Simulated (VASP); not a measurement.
# Li32F33 (a cell with a defect) in VASP: a series of runs

Aim: see how the results for Li32F33 (a cell with a defect) move with the level of theory and the settings. Levels: PBEsol, r2SCAN. Tasks: single point.

Everything below comes from runs of VASP 6.6.1. Logs are shortened: lines on timing, memory, paths and dates and some standing lists are left out, and cuts for length are marked.

### 1 The cell of the first run

The cell holds a defect, 65 atoms: a = 8.015 Å, b = 8.015 Å, c = 8.015 Å, α = 90.00°, β = 90.00°, γ = 90.00°.

### 2 Single point, PBEsol

INCAR reads:

```
ALGO = Normal
EDIFF = 1E-6
ENCUT = 520
GGA = PS
ISIF = 2
ISMEAR = -1
ISYM = 0
LASPH = True
LCHARG = False
LREAL = Auto
LWAVE = False
NBANDS = 202
NELECT = 326.0
NELM = 60
PREC = Accurate
SIGMA = 0.05
```

KPOINTS reads:

```
Automatic mesh
0
Gamma
  1 1 1
  0.25 0.25 0.25
```

POSCAR reads:

```
Li32F33
1.0
    8.0151850000      0.0000000000      0.0000000000
    0.0000000000      8.0151850000      0.0000000000
    0.0000000000      0.0000000000      8.0151850000
F Li
33 32
Direct
    0.2496280000      0.0003110000      0.0004070000
    0.2496320000      0.0003170000      0.5004130000
    0.2496270000      0.5003150000      0.0004100000
    0.1780300000      0.4287400000      0.5018090000
    0.7496140000      0.0003110000      0.0004140000
    0.7496130000      0.0003060000      0.5004220000
    0.7496140000      0.5003140000      0.0004060000
    0.7496340000      0.5003090000      0.5004140000
    0.0000330000      0.2507140000      0.0005560000
    0.0019660000      0.2526610000      0.5007830000
    0.9971950000      0.7527460000      0.0004070000
    0.9982710000      0.7516700000      0.5004080000
    0.5020470000      0.2478860000      0.0004050000
    0.5010010000      0.2489890000      0.5004150000
    0.4992180000      0.7499170000      0.0002750000
    0.4972890000      0.7479550000      0.5000720000
    0.9994490000      0.0021590000      0.2529440000
    0.9994330000      0.0020130000      0.7480430000
    0.9973670000      0.5034850000      0.2479200000
    0.9969620000      0.5034670000      0.7534720000
    0.4998110000      0.9986030000      0.2528060000
    0.4997970000      0.9984650000      0.7478770000
    0.5022920000      0.4971540000      0.2473490000
    0.5018860000      0.4971540000      0.7529050000
    0.2528010000      0.2480770000      0.2479360000
    0.2527820000      0.2476610000      0.7534500000
    0.2464550000      0.7529680000      0.2473670000
    0.2464440000      0.7525560000      0.7528920000
    0.7514710000      0.2501400000      0.2529400000
    0.7513230000      0.2501210000      0.7480510000
    0.7479040000      0.7505080000      0.2527970000
    0.7477680000      0.7504870000      0.7478840000
    0.3212830000      0.5719490000      0.4990280000
    0.9981740000      0.0014210000      0.0004660000
    0.9941890000      0.9976600000      0.5005160000
    0.9961490000      0.5019880000      0.0005430000
    0.9690260000      0.5190940000      0.4997550000
    0.5010810000      0.9992220000      0.0003660000
    0.5050720000      0.0030110000      0.5003200000
    0.5031040000      0.4986470000      0.0002670000
    0.5302430000      0.4815520000      0.5009610000
    0.2512770000      0.2468310000      0.0005450000
    0.2684270000      0.2197400000      0.4998100000
    0.2479730000      0.7537940000      0.0002790000
    0.2308080000      0.7808990000      0.5009590000
    0.7507260000      0.2488490000      0.0004610000
    0.7469830000      0.2448750000      0.5005210000
    0.7485300000      0.7517830000      0.0003660000
    0.7523060000      0.7557490000      0.5003350000
    0.2496710000      0.0002160000      0.2427730000
    0.2495620000      0.0004280000      0.7580400000
    0.2498190000      0.5004830000      0.2329600000
    0.2493770000      0.5001060000      0.7678600000
    0.7496730000      0.0003630000      0.2480540000
    0.7495850000      0.0002750000      0.7527770000
    0.7495250000      0.5003740000      0.2427500000
    0.7497340000      0.5002600000      0.7580520000
    0.0009690000      0.2516850000      0.2439160000
    0.0009770000      0.2516850000      0.7571310000
    0.9976660000      0.7524870000      0.2437200000
    0.9974630000      0.7522520000      0.7570970000
    0.5017830000      0.2483670000      0.2437200000
    0.5015510000      0.2481720000      0.7570840000
    0.4982590000      0.7489500000      0.2437080000
    0.4982460000      0.7489380000      0.7569370000
```

Potentials or basis: VASP PAW PBE potentials, release 64 (F, Li_sv).

Launch:

```bash
cat potpaw_PBE.64/F/POTCAR potpaw_PBE.64/Li_sv/POTCAR > POTCAR
mpirun -np 1 vasp_std > vasp.out
```

OUTCAR:

```text
EDIFF = 1E-6
   ENCUT = 520
   GGA = PS
   ISIF = 2
   ISMEAR = -1
   ISYM = 0
   LASPH = True
   LREAL = Auto
   NELECT = 326.0
   NELM = 60
   PREC = Accurate

 ion  position               nearest neighbor table
   1  0.250  0.000  0.000-  50 1.94  51 1.94  44 1.98  42 1.98  38 2.02  34 2.02
   2  0.250  0.000  0.500-  45 1.77  43 1.77  39 2.05  35 2.05  51 2.06  50 2.07
   3  0.250  0.500  0.000-  52 1.86  53 1.86  40 2.03  36 2.03  44 2.03  42 2.03
   4  0.178  0.429  0.502-  33 1.62  37 1.83  43 1.83
   5  0.750  0.000  0.000-  55 1.98  54 1.98  48 1.99  38 1.99  46 1.99  34 1.99
   6  0.750  0.000  0.500-  39 1.96  49 1.96  47 1.96  35 1.96  55 2.02  54 2.02
   7  0.750  0.500  0.000-  56 1.94  57 1.94  40 1.98  36 1.98  46 2.02  48 2.02
   8  0.750  0.500  0.500-  41 1.76  37 1.76  47 2.05  49 2.05  57 2.07  56 2.07
   9  0.000  0.251  0.001-  58 1.95  59 1.95  34 2.00  46 2.00  42 2.01  36 2.01
  10  0.002  0.253  0.501-  47 2.04  35 2.04  59 2.05  58 2.06  37 2.15  43 2.15
[... 20 lines left out ...]
  31  0.748  0.751  0.253-  49 1.98  64 2.00  54 2.00  60 2.00  56 2.01  48 2.02
  32  0.748  0.750  0.748-  49 1.98  65 2.00  55 2.00  61 2.00  57 2.01  48 2.02
  33  0.321  0.572  0.499-   4 1.62  41 1.82  45 1.83
  34  0.998  0.001  0.000-   5 1.99  11 1.99   9 2.00   1 2.02  18 2.02  17 2.02
  35  0.994  0.998  0.501-   6 1.96  12 1.97  18 1.98  17 1.99  10 2.04   2 2.05  45 2.57
  36  0.996  0.502  0.001-   7 1.98  20 1.98  19 1.98  11 2.01   9 2.01   3 2.03
  37  0.969  0.519  0.500-   8 1.76   4 1.83  12 1.88  19 2.04  20 2.05  10 2.15  49 2.57
  38  0.501  0.999  0.000-   5 1.99  13 1.99  15 2.00   1 2.02  21 2.02  22 2.02
  39  0.505  0.003  0.500-   6 1.96  14 1.97  21 1.98  22 1.99  16 2.05   2 2.05  43 2.57
  40  0.503  0.499  0.000-   7 1.98  23 1.98  24 1.98  13 2.01  15 2.01   3 2.03
  41  0.530  0.482  0.501-   8 1.76  33 1.82  14 1.88  24 2.04  23 2.05  16 2.15  47 2.57
  42  0.251  0.247  0.001-   1 1.98  26 1.98  25 1.98  13 2.01   9 2.01   3 2.03
  43  0.268  0.220  0.500-   2 1.77   4 1.83  14 1.88  25 2.04  26 2.05  10 2.15  39 2.57
  44  0.248  0.754  0.000-   1 1.98  27 1.98  28 1.98  11 2.01  15 2.01   3 2.03
  45  0.231  0.781  0.501-   2 1.77  33 1.83  12 1.88  28 2.04  27 2.05  16 2.15  35 2.57
  46  0.751  0.249  0.000-   5 1.99  13 1.99   9 2.00   7 2.02  30 2.02  29 2.02
  47  0.747  0.245  0.501-   6 1.96  14 1.97  30 1.98  29 1.99  10 2.04   8 2.05  41 2.57
  48  0.749  0.752  0.000-   5 1.99  11 1.99  15 2.00   7 2.02  31 2.02  32 2.02
  49  0.752  0.756  0.500-   6 1.96  12 1.97  31 1.98  32 1.98  16 2.04   8 2.05  37 2.57
  50  0.250  0.000  0.243-   1 1.94  27 1.98  25 1.99  21 2.01  17 2.01   2 2.07
  51  0.250  0.000  0.758-   1 1.94  26 1.98  28 1.99  18 2.01  22 2.01   2 2.06
  52  0.250  0.500  0.233-   3 1.86  25 2.03  23 2.03  19 2.03  27 2.03
  53  0.249  0.500  0.768-   3 1.86  20 2.03  26 2.03  28 2.03  24 2.03
  54  0.750  0.000  0.248-   5 1.98  17 2.00  29 2.00  31 2.00  21 2.00   6 2.02
  55  0.750  0.000  0.753-   5 1.98  32 2.00  22 2.00  30 2.00  18 2.00   6 2.02
  56  0.750  0.500  0.243-   7 1.94  23 1.98  19 1.99  31 2.01  29 2.01   8 2.07
  57  0.750  0.500  0.758-   7 1.94  20 1.98  24 1.99  30 2.01  32 2.01   8 2.07
  58  0.001  0.252  0.244-   9 1.95  29 2.00  17 2.00  19 2.02  25 2.02  10 2.06
  59  0.001  0.252  0.757-   9 1.95  30 2.00  18 2.00  20 2.02  26 2.02  10 2.05
  60  0.998  0.752  0.244-  11 1.95  27 1.99  19 2.00  17 2.00  31 2.00  12 2.06
  61  0.997  0.752  0.757-  11 1.95  20 1.99  28 2.00  32 2.00  18 2.00  12 2.06
  62  0.502  0.248  0.244-  13 1.95  23 1.99  25 2.00  29 2.00  21 2.00  14 2.06
  63  0.502  0.248  0.757-  13 1.95  26 1.99  24 2.00  22 2.00  30 2.00  14 2.06
  64  0.498  0.749  0.244-  15 1.95  31 2.00  21 2.00  23 2.02  27 2.02  16 2.05
  65  0.498  0.749  0.757-  15 1.95  32 2.00  22 2.00  24 2.02  28 2.02  16 2.06

IMPORTANT INFORMATION: All symmetrisations will be switched off!
NOSYMM: (Re-)initialisation of all symmetry stuff for point group C_1.

----------------------------------------------------------------------------------------

                                     Primitive cell

  volume of cell :     514.9211

  direct lattice vectors                    reciprocal lattice vectors
     8.015185000  0.000000000  0.000000000     0.124763184  0.000000000  0.000000000
     0.000000000  8.015185000  0.000000000     0.000000000  0.124763184  0.000000000
     0.000000000  0.000000000  8.015185000     0.000000000  0.000000000  0.124763184

  length of vectors
     8.015185000  8.015185000  8.015185000     0.124763184  0.124763184  0.124763184

  position of ions in fractional coordinates (direct lattice)
     0.249628000  0.000311000  0.000407000
     0.249632000  0.000317000  0.500413000
     0.249627000  0.500315000  0.000410000
     0.178030000  0.428740000  0.501809000
     0.749614000  0.000311000  0.000414000
     0.749613000  0.000306000  0.500422000
[... 57 lines left out ...]
     0.498259000  0.748950000  0.243708000
     0.498246000  0.748938000  0.756937000

  ion indices of the primitive-cell ions
[... 97 lines left out ...]
 -0.250000 -0.250000  0.250000      2.000000
  0.250000 -0.250000  0.250000      2.000000
   k-points           NKPTS =      4   k-points in BZ     NKDIM =      4   number of bands    NBANDS=    202
   number of dos      NEDOS =    301   number of ions     NIONS =     65
   total plane-waves  NPLWV = 216000
   dimension x,y,z NGX =    60 NGY =   60 NGZ =   60
   dimension x,y,z NGXF=   120 NGYF=  120 NGZF=  120
   ions per type =              33  32
   NGX,Y,Z   is equivalent  to a cutoff of  12.44, 12.44, 12.44 a.u.
   NGXF,Y,Z  is equivalent  to a cutoff of  24.89, 24.89, 24.89 a.u.
 SYSTEM =  unknown system
   PREC   = accura    normal or accurate (medium, high low for compatibility)
   ISTART =      0    job   : 0-new  1-cont  2-samecut
   ICHARG =      2    charge: 1-file 2-atom 10-const
   ISPIN  =      1    spin polarized calculation?
   LNONCOLLINEAR =      F non collinear calculations
   LSORBIT =      F    spin-orbit coupling
   LASPH  =      T    aspherical Exc in radial PAW
   ENCUT  =  520.0 eV  38.22 Ry    6.18 a.u.  14.90 14.90 14.90*2*pi/ulx,y,z
   NELM   =     60;   NELMIN=  2; NELMDL= -5     # of ELM steps
   EDIFF  = 0.1E-05   stopping-criterion for ELM
   LREAL  =      T    real-space projection
   EDIFFG = 0.1E-04   stopping-criterion for IOM
   NSW    =      0    number of steps for IOM
   IBRION =     -1    ionic relax: 0-MD 1-quasi-New 2-CG
   NFREE  =      0    steps in history (QN), initial steepest desc. (CG)
   ISIF   =      2    stress and relaxation
   ISYM   =      0    0-nonsym 1-usesym 2-fastsym
   POTIM  = 0.5000    time-step for ionic-motion
   TEBEG  =    0.0;   TEEND  =   0.0 temperature during run
   PSTRESS=    0.0 pullay stress
   NELECT =     326.0000    total number of electrons
   NUPDOWN=      -1.0000    fix difference up-down
   EMIN   =  10.00;   EMAX   =-10.00  energy-range for DOS
   EFERMI =   0.00;   METHOD = LEGACY
   ISMEAR =    -1;   SIGMA  =   0.05  broadening in eV -4-tet -1-fermi 0-gaus
   EFERMI_NEDOS =   21; number of points for ismear=-14 and -15
   IALGO  =     38    algorithm
   IMIX   =      4    mixing-type and parameters
     AMIX     =   0.40;   BMIX     =  1.00
     AMIX_MAG =   1.60;   BMIX_MAG =  1.00
  volume/ion in A,a.u.               =       7.92        53.46
  Fermi-wavevector in a.u.,A,eV,Ry     =   1.405725  2.656436 26.885980  1.976064
  Thomas-Fermi vector in A             =   2.528158
   LORBIT       =      0    0 simple, 1 ext, 2 COOP (PROOUT), +10 PAW based schemes
   GGA     = PS    functional components
   LHFCALC =     F    Hartree Fock is set to
   AEXX    =    0.0000 exact exchange contribution
   IVDW    =     0    specifies the selected vdW correction
   LEPSILON=     F    determine dielectric tensor
   LRPA    =     F    only Hartree local field effects (RPA)
 non-spin polarized calculation
  energy-cutoff  :      520.00
  volume of cell :      514.92
 maximum number of plane-waves:     13823
   NGX = 29   NGY = 29   NGZ = 29

 number of electron     325.9999759 magnetization

 Free energy of the ion-electron system (eV)
  ---------------------------------------------------
  ext. energy  EPLUGINS =         0.00000000
  ---------------------------------------------------
  free energy    TOTEN  =      -315.08605254 eV

  energy without entropy =     -315.08581725  energy(sigma->0) =     -315.08593490

 E-fermi :  -0.3835     XC(G=0): -10.3403

 val. band max:       -0.8804531698   @ k =  -0.2500  -0.2500   0.2500
 cond. band min:       0.0566649676   @ k =  -0.2500  -0.2500   0.2500
 fundamental gap:      0.9371181374
 Fermi energy:        -0.3834735970

 k-point     1 :       0.2500    0.2500    0.2500
  band No.  band energies     occupation
      1     -41.1874      2.00000
      2     -41.1840      2.00000
      3     -41.1481      2.00000
      4     -41.1385      2.00000
      5     -41.1271      2.00000
      6     -41.1192      2.00000
[... 701 lines left out ...]
    174      10.5876      0.00000
    175      10.5956      0.00000
 [bands above 175 left out]

------------------------ aborting loop because EDIFF is reached ----------------------------------------

  FORCE on cell =-STRESS in cart. coord.  units (eV):
  Direction    XX          YY          ZZ          XY          YZ          ZX
  --------------------------------------------------------------------------------------
  -------------------------------------------------------------------------------------
  Total        0.9409818      0.9342727     -1.1789520     -2.2215786     -0.0703516     -0.0700094
  in kB        2.9278656      2.9069904     -3.6683101     -6.9124437     -0.2188991     -0.2178343
  external PRESSURE =       0.7221820 kB  Pullay stress =       0.0000000 kB

 VOLUME and BASIS-vectors are now :
 -----------------------------------------------------------------------------
  energy-cutoff  :      520.00
  volume of cell :      514.92
      direct lattice vectors                 reciprocal lattice vectors
     8.015185000  0.000000000  0.000000000     0.124763184  0.000000000  0.000000000
     0.000000000  8.015185000  0.000000000     0.000000000  0.124763184  0.000000000
     0.000000000  0.000000000  8.015185000     0.000000000  0.000000000  0.124763184

 POSITION                                       TOTAL-FORCE (eV/Angst)
 -----------------------------------------------------------------------------------
      2.00081      0.00249      0.00326        -0.002137      0.001959      0.002334
      2.00085      0.00254      4.01090        -0.001950      0.002208      0.001647
      2.00081      4.01012      0.00329        -0.002256      0.001512      0.002255
      1.42694      3.43643      4.02209        -0.070097     -0.073100     -0.027866
      6.00829      0.00249      0.00332        -0.001415      0.001874      0.002297
      6.00829      0.00245      4.01097        -0.001079      0.001933      0.001722
[... 57 lines left out ...]
      3.99364      6.00297      1.95336        -0.003458     -0.003755      0.007329
      3.99353      6.00288      6.06699        -0.004745     -0.005941     -0.011146
 -----------------------------------------------------------------------------------
    total drift:                               -0.034133      0.022077      0.044709

  FREE ENERGIE OF THE ION-ELECTRON SYSTEM (eV)
  ---------------------------------------------------
  free  energy   TOTEN  =      -315.0860525414 eV

  energy  without entropy=     -315.0858172512  energy(sigma->0) =     -315.08593490
```

Run time: 11 min. Hardware: 1 thread of Intel Xeon Platinum 8559C (Emerald Rapids), shared host; peak memory 0.6 GiB.

What came out:

* Free energy: -315.0861 eV
* Largest force: 0.107 eV/Å

Forces on the atoms (eV/Å):
```
F   -0.002  0.002  0.002
F   -0.002  0.002  0.002
F   -0.002  0.002  0.002
F   -0.070 -0.073 -0.028
F   -0.001  0.002  0.002
F   -0.001  0.002  0.002
F   -0.001  0.002  0.002
F   -0.002  0.002  0.002
F    0.002  0.007  0.005
F   -0.042 -0.044  0.001
F    0.005 -0.006 -0.002
F   -0.015  0.014 -0.001
F   -0.005  0.005  0.001
F    0.017 -0.019 -0.001
F   -0.007 -0.003  0.001
F    0.042  0.042 -0.004
F   -0.003 -0.001  0.002
F   -0.006 -0.004 -0.004
F    0.001  0.000  0.003
F    0.000  0.003 -0.005
F    0.007  0.004  0.002
F    0.005  0.002 -0.004
F   -0.002 -0.002  0.005
F   -0.003 -0.001 -0.004
F    0.000  0.002  0.004
F    0.003  0.002 -0.005
F   -0.002 -0.001  0.003
F   -0.001 -0.001 -0.004
F    0.000 -0.006  0.001
F   -0.003 -0.007 -0.005
F    0.005  0.005  0.003
F    0.003  0.005 -0.002
F    0.073  0.073  0.027
Li  -0.002  0.004  0.000
Li   0.039  0.001  0.001
Li   0.002  0.002 -0.001
Li   0.031 -0.013  0.004
Li   0.006 -0.006  0.003
Li  -0.036  0.000  0.001
Li  -0.002 -0.003  0.000
Li  -0.030  0.011 -0.004
Li   0.003  0.002 -0.002
Li  -0.013  0.030  0.004
Li  -0.002 -0.003  0.001
Li   0.014 -0.030 -0.004
Li   0.005 -0.006  0.001
Li   0.001  0.037  0.001
Li  -0.005  0.002  0.001
Li  -0.001 -0.039  0.001
Li  -0.001  0.000  0.010
Li  -0.001  0.002 -0.009
Li   0.001  0.004  0.025
Li  -0.003 -0.001 -0.022
Li  -0.002 -0.001 -0.029
Li   0.000  0.001  0.025
Li  -0.001  0.000  0.009
Li  -0.001  0.002 -0.009
Li   0.005  0.004  0.009
Li   0.005  0.005 -0.010
Li   0.002 -0.001  0.006
Li  -0.001 -0.001 -0.008
Li   0.001  0.000  0.007
Li   0.000 -0.001 -0.008
Li  -0.003 -0.004  0.007
Li  -0.005 -0.006 -0.011
```

Caveat: the k points lie up to 0.78 Å⁻¹ apart; the cell carries a net charge on a neutralising background, which shifts energy and pressure; the cell is charged against a uniform background, so pressure and absolute levels hang on convention; the cutoff is under 1.25 times the usual one of these potentials, so pressure, stress and relaxed cells hold a basis-set (Pulay) error; the PAW data sets were made with another functional, which shifts forces and pressure a little.

### 3 Single point, r2SCAN

POSCAR is that of step 2.

INCAR.step1 reads:

```
PREC = Accurate
ENCUT = 520
ISMEAR = -1
SIGMA = 0.05
LREAL = Auto
LASPH = T
NELM = 80
NELECT = 326.0
ISYM = 0
NBANDS = 202
GGA = PE
ALGO = Normal
EDIFF = 1E-4
LWAVE = T
LCHARG = F
```

INCAR.step2 reads:

```
PREC = Accurate
ENCUT = 520
EDIFF = 1E-7
ISMEAR = -1
SIGMA = 0.05
LREAL = Auto
LASPH = T
NELM = 80
ALGO = Normal
ISIF = 2
LWAVE = F
LCHARG = F
METAGGA = R2SCAN
LMIXTAU = T
NELECT = 326.0
ISYM = 0
NBANDS = 202
ISTART = 1
```

KPOINTS is that of step 2.

Potentials or basis: VASP PAW PBE potentials, release 64 (F, Li_sv).

Launch:

```bash
cat potpaw_PBE.64/F/POTCAR potpaw_PBE.64/Li_sv/POTCAR > POTCAR
cp INCAR.step1 INCAR
mpirun -np 1 vasp_std > vasp.out
cp INCAR.step2 INCAR
mpirun -np 1 vasp_std > vasp.out
```

It took 33 min on 1 thread of Intel Xeon Platinum 8559C (Emerald Rapids), shared host; peak memory 0.69 GiB.

Results (log left out):

```
Free energy   : -381.2975 eV
Largest force : 0.196 eV/Å
```

Forces on the atoms (eV/Å):
```
F   -0.008  0.007  0.001
F   -0.008  0.007  0.005
F   -0.009  0.008 -0.001
F    0.137  0.137 -0.029
F   -0.007  0.008  0.007
F   -0.010  0.010 -0.002
F   -0.007  0.007  0.001
F   -0.007  0.007  0.006
F   -0.005  0.010  0.006
F   -0.096 -0.090  0.002
F    0.009 -0.010 -0.001
F    0.005 -0.006  0.000
F   -0.020  0.020  0.003
F   -0.011  0.009  0.001
F   -0.011  0.004  0.003
F    0.088  0.096 -0.001
F    0.000 -0.009 -0.013
F   -0.001 -0.012  0.012
F    0.011 -0.002  0.019
F    0.010  0.003 -0.015
F   -0.003  0.020 -0.013
F   -0.004  0.019  0.015
F   -0.019  0.007  0.019
F   -0.016  0.010 -0.018
F   -0.010  0.018  0.020
F   -0.008  0.017 -0.018
F   -0.002 -0.011  0.017
F    0.000 -0.011 -0.016
F   -0.018  0.003 -0.015
F   -0.019  0.004  0.014
F    0.013  0.002 -0.012
F    0.011 -0.001  0.014
F   -0.138 -0.133  0.035
Li  -0.002 -0.006 -0.001
Li  -0.020  0.083 -0.012
Li   0.037 -0.064 -0.019
Li  -0.009 -0.056  0.005
Li  -0.010  0.017  0.008
Li  -0.001 -0.092  0.012
Li  -0.039  0.061 -0.013
Li   0.017  0.011 -0.008
Li  -0.061  0.038 -0.032
Li  -0.025 -0.021  0.014
Li   0.068 -0.042 -0.006
Li   0.055  0.008  0.005
Li  -0.016  0.010  0.004
Li   0.085 -0.002  0.016
Li   0.003  0.003  0.001
Li  -0.088  0.016 -0.009
Li   0.021 -0.012 -0.023
Li   0.027 -0.034  0.036
Li   0.004  0.001 -0.018
Li   0.013 -0.001  0.021
Li  -0.005  0.001 -0.032
Li   0.015 -0.009  0.010
Li   0.015 -0.017 -0.019
Li   0.032 -0.019  0.039
Li  -0.032 -0.039 -0.030
Li  -0.027 -0.023  0.020
Li   0.030 -0.037 -0.030
Li   0.037 -0.030  0.014
Li  -0.019  0.013 -0.036
Li  -0.026  0.033  0.040
Li   0.040  0.031 -0.029
Li   0.033  0.030  0.026
```

Levels at points of the mesh, in eV from the Fermi level:
```
           k point  band 161  band 162  band 163  band 164  band 165  band 166
(0.25, 0.25, 0.25)     -0.68     -0.67     -0.63      0.58     10.29     11.24
```

Caveat: the k points lie up to 0.78 Å⁻¹ apart; the cell carries a net charge on a neutralising background, which shifts energy and pressure; the cell is charged against a uniform background, so pressure and absolute levels hang on convention; the cutoff is under 1.25 times the usual one of these potentials, so pressure, stress and relaxed cells hold a basis-set (Pulay) error; the PAW data sets were made with another functional, which shifts forces and pressure a little.
